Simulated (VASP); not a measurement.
# NiSn (P-3m1) in VASP: single point with PBE

Aim: the single point of NiSn with PBE.

Everything below comes from runs of VASP 6.6.1. Logs are shortened: lines on timing, memory, paths and dates and some standing lists are left out, and cuts for length are marked.

### Step 1. The cell of the first run

Symmetry: P-3m1, No. 164, trigonal system. The conventional cell has a = 3.227 Å, b = 3.227 Å, c = 19.261 Å, α = 90.00°, β = 90.00°, γ = 120.00°. Ni (site symmetry 3m) has 6 Sn at 2.68 Å and 6 Ni at 3.23 Å within 3.5 Å. Ni (site symmetry 3m) has 6 Sn at 2.68 Å and 6 Ni at 3.23 Å within 3.5 Å. Within 3.5 Å of Ni (site symmetry -3m) lie 6 Sn at 2.68 Å and 6 Ni at 3.23 Å. Sn (site symmetry -3m) has 6 Ni at 2.68 Å and 6 Sn at 3.23 Å within 3.5 Å. Sn (site symmetry 3m) has 6 Ni at 2.68 Å and 6 Sn at 3.23 Å within 3.5 Å. Within 3.5 Å of Sn (site symmetry 3m) lie 6 Ni at 2.68 Å and 6 Sn at 3.23 Å.

### Step 2. Single point, PBE

Input file INCAR:

```
ALGO = Normal ; EDIFF = 1E-7
ENCUT = 520 ; GGA = PE
ISIF = 2 ; ISMEAR = 0
LASPH = True ; LCHARG = True
LELF = True ; LREAL = False
LVHAR = True ; LWAVE = False
NBANDS = 71 ; NELM = 100
PREC = Accurate ; SIGMA = 0.1
```

Input file KPOINTS:

```
k-points
0
Gamma
  12 12 3
```

Input file POSCAR:

```
NiSn
1.0
    3.2269146360      0.0000000000      0.0000000000
   -1.6134573180      2.7945900506      0.0000000000
    0.0000000000      0.0000000000     19.2612524606
Ni Sn
5 5
Direct
    0.0000000000      0.0000000000      0.0001345339
    0.3333333333      0.6666666667      0.1998654661
    0.0000000000      0.0000000000      0.3998492465
    0.6666666667      0.3333333333      0.6000000000
    0.3333333333      0.6666666667      0.8001507535
    0.6666666667      0.3333333333      0.1000000000
    0.6666666667      0.3333333333      0.3000569114
    0.3333333333      0.6666666667      0.5000700774
    0.0000000000      0.0000000000      0.6999299226
    0.6666666667      0.3333333333      0.8999430886
```

Potentials or basis: VASP PAW PBE potentials, release 64 (Ni, Sn_d).

Launch:

```bash
$ cat potpaw_PBE.64/Ni/POTCAR potpaw_PBE.64/Sn_d/POTCAR > POTCAR
$ mpirun -np 1 vasp_std > vasp.out
```

OUTCAR:

```text
EDIFF = 1E-7
   ENCUT = 520
   GGA = PE
   ISIF = 2
   ISMEAR = 0
   LASPH = True
   LREAL = False
   NELM = 100
   PREC = Accurate

 ion  position               nearest neighbor table
   1  0.000  0.000  0.000-   6 2.68   6 2.68   6 2.68  10 2.68  10 2.68  10 2.68
   2  0.333  0.667  0.200-   6 2.68   6 2.68   6 2.68   7 2.68   7 2.68   7 2.68
   3  0.000  0.000  0.400-   7 2.68   7 2.68   7 2.68   8 2.68   8 2.68   8 2.68
   4  0.667  0.333  0.600-   8 2.68   9 2.68   8 2.68   9 2.68   9 2.68   8 2.68
   5  0.333  0.667  0.800-  10 2.68  10 2.68  10 2.68   9 2.68   9 2.68   9 2.68
   6  0.667  0.333  0.100-   2 2.68   1 2.68   2 2.68   1 2.68   1 2.68   2 2.68
   7  0.667  0.333  0.300-   3 2.68   3 2.68   3 2.68   2 2.68   2 2.68   2 2.68
   8  0.333  0.667  0.500-   4 2.68   4 2.68   4 2.68   3 2.68   3 2.68   3 2.68
   9  0.000  0.000  0.700-   4 2.68   4 2.68   4 2.68   5 2.68   5 2.68   5 2.68
  10  0.667  0.333  0.900-   5 2.68   5 2.68   5 2.68   1 2.68   1 2.68   1 2.68

  LATTYP: Found a hexagonal cell.
 ALAT       =     3.2269146360
 C/A-ratio  =     5.9689377109

  Lattice vectors:

 A1 = (   3.2269146360,   0.0000000000,   0.0000000000)
 A2 = (  -1.6134573180,   2.7945900506,   0.0000000000)
 A3 = (   0.0000000000,   0.0000000000,  19.2612524606)

Analysis of symmetry for initial positions (statically):
=====================================================================
 Subroutine PRICEL returns:
 Original cell was already a primitive cell.

 Routine SETGRP: Setting up the symmetry group for a
 hexagonal supercell.

 Subroutine GETGRP returns: Found 12 space group operations
 (whereof  6 operations were pure point group operations)
 out of a pool of 24 trial point group operations.

The static configuration has the point symmetry C_3v.
 The point group associated with its full space group is D_3d.

Analysis of symmetry for dynamics (positions and initial velocities):
=====================================================================
 Subroutine PRICEL returns:
 Original cell was already a primitive cell.

 Routine SETGRP: Setting up the symmetry group for a
 hexagonal supercell.

 Subroutine GETGRP returns: Found 12 space group operations
 (whereof  6 operations were pure point group operations)
 out of a pool of 24 trial point group operations.

[... 122 lines left out ...]
   NFREE  =      0    steps in history (QN), initial steepest desc. (CG)
   ISIF   =      2    stress and relaxation
   ISYM   =      2    0-nonsym 1-usesym 2-fastsym
   POTIM  = 0.5000    time-step for ionic-motion
   TEBEG  =    0.0;   TEEND  =   0.0 temperature during run
   PSTRESS=    0.0 pullay stress
   NELECT =     120.0000    total number of electrons
   NUPDOWN=      -1.0000    fix difference up-down
   EMIN   =  10.00;   EMAX   =-10.00  energy-range for DOS
   EFERMI =   0.00;   METHOD = LEGACY
   ISMEAR =     0;   SIGMA  =   0.10  broadening in eV -4-tet -1-fermi 0-gaus
   EFERMI_NEDOS =   21; number of points for ismear=-14 and -15
   IALGO  =     38    algorithm
   IMIX   =      4    mixing-type and parameters
     AMIX     =   0.40;   BMIX     =  1.00
     AMIX_MAG =   1.60;   BMIX_MAG =  1.00
  volume/ion in A,a.u.               =      17.37       117.22
  Fermi-wavevector in a.u.,A,eV,Ry     =   1.447233  2.734874 28.497187  2.094484
  Thomas-Fermi vector in A             =   2.565211
   LORBIT       =      0    0 simple, 1 ext, 2 COOP (PROOUT), +10 PAW based schemes
   GGA     = PE    functional components
   LHFCALC =     F    Hartree Fock is set to
   AEXX    =    0.0000 exact exchange contribution
   IVDW    =     0    specifies the selected vdW correction
   LEPSILON=     F    determine dielectric tensor
   LRPA    =     F    only Hartree local field effects (RPA)
 non-spin polarized calculation
 Gauss-broadening in eV      SIGMA  =   0.10
  energy-cutoff  :      520.00
  volume of cell :      173.70
 maximum number of plane-waves:      4731
   NGX = 11   NGY = 11   NGZ = 71

 number of electron     119.9999916 magnetization

 Free energy of the ion-electron system (eV)
  ---------------------------------------------------
  ext. energy  EPLUGINS =         0.00000000
  ---------------------------------------------------
  free energy    TOTEN  =       -46.13420950 eV

  energy without entropy =      -46.10296521  energy(sigma->0) =      -46.11858735

 E-fermi :   9.4114     XC(G=0): -11.6956

 val. band max:        9.4088678807   @ k =   0.4167   0.0833   0.3333
 cond. band min:       9.4179040195   @ k =   0.3333   0.3333   0.0000
 fundamental gap:      0.0090361387
 Fermi energy:         9.4113593110

 k-point     1 :       0.0000    0.0000    0.0000
  band No.  band energies     occupation
      1     -12.0798      2.00000
      2     -12.0798      2.00000
      3     -12.0420      2.00000
      4     -12.0420      2.00000
      5     -12.0420      2.00000
      6     -12.0420      2.00000
[... 1765 lines left out ...]
     70      16.0304      0.00000
     71      16.0438      0.00000

 [... further k-points ...]

------------------------ aborting loop because EDIFF is reached ----------------------------------------

  FORCE on cell =-STRESS in cart. coord.  units (eV):
  Direction    XX          YY          ZZ          XY          YZ          ZX
  --------------------------------------------------------------------------------------
  -------------------------------------------------------------------------------------
  Total        0.0268711      0.0268711      0.0139067      0.0000000     -0.0000000      0.0000000
  in kB        0.2478599      0.2478599      0.1282756      0.0000000     -0.0000000      0.0000000
  external PRESSURE =       0.2079985 kB  Pullay stress =       0.0000000 kB

 VOLUME and BASIS-vectors are now :
 -----------------------------------------------------------------------------
  energy-cutoff  :      520.00
  volume of cell :      173.70
      direct lattice vectors                 reciprocal lattice vectors
     3.226914636  0.000000000  0.000000000     0.309893540  0.178917119  0.000000000
    -1.613457318  2.794590051  0.000000000     0.000000000  0.357834238  0.000000000
     0.000000000  0.000000000 19.261252461     0.000000000  0.000000000  0.051917704

 POSITION                                       TOTAL-FORCE (eV/Angst)
 -----------------------------------------------------------------------------------
      0.00000      0.00000      0.00259        -0.000000     -0.000000     -0.003948
     -0.00000      1.86306      3.84966         0.000000     -0.000000      0.003948
      0.00000      0.00000      7.70160         0.000000     -0.000000     -0.001551
      1.61346      0.93153     11.55675         0.000000     -0.000000      0.000000
     -0.00000      1.86306     15.41191        -0.000000     -0.000000      0.001551
      1.61346      0.93153      1.92613        -0.000000      0.000000      0.000000
      1.61346      0.93153      5.77947        -0.000000     -0.000000     -0.000671
     -0.00000      1.86306      9.63198         0.000000     -0.000000      0.000006
      0.00000      0.00000     13.48153        -0.000000      0.000000     -0.000006
      1.61346      0.93153     17.33403         0.000000     -0.000000      0.000671
 -----------------------------------------------------------------------------------
    total drift:                               -0.000000      0.000000      0.000009

  FREE ENERGIE OF THE ION-ELECTRON SYSTEM (eV)
  ---------------------------------------------------
  free  energy   TOTEN  =       -46.1342094970 eV

  energy  without entropy=      -46.1029652085  energy(sigma->0) =      -46.11858735
```

It took 10 min on 1 thread of AMD EPYC 9R45 (Zen 5), shared host; peak memory 0.54 GiB.

What came out:

```yaml
Free_energy: -46.1342 eV
Pressure: 0.0 GPa
Largest_force: 0.004 eV/Å
Band_gap_on_the_k_mesh: zero (bands 60 and 61 overlap by 1.53 eV)
```

Forces in eV/Å, atoms in the order of the input:
```
Ni   0.000  0.000 -0.004
Ni   0.000  0.000  0.004
Ni   0.000  0.000 -0.002
Ni   0.000  0.000  0.000
Ni   0.000  0.000  0.002
Sn   0.000  0.000  0.000
Sn   0.000  0.000 -0.001
Sn   0.000  0.000  0.000
Sn   0.000  0.000  0.000
Sn   0.000  0.000  0.001
```

Levels at points of the mesh, in eV from the Fermi level:
```
           k point  band 56  band 57  band 58  band 59  band 60  band 61  band 62  band 63  band 64  band 65
(0.00, 0.00, 0.00)    -1.33    -1.33    -1.31    -1.31    -1.07     3.50     6.32     6.32     7.62     7.62
(0.50, 0.00, 0.00)    -0.77    -0.77    -0.77    -0.42    -0.33    -0.27     0.36     0.42     1.17     2.33
```

Caveat: spin-orbit coupling is left out, which moves the levels of the heavy elements. Spin polarisation is off, so any magnetic state and its effect on volume and gap are missing.
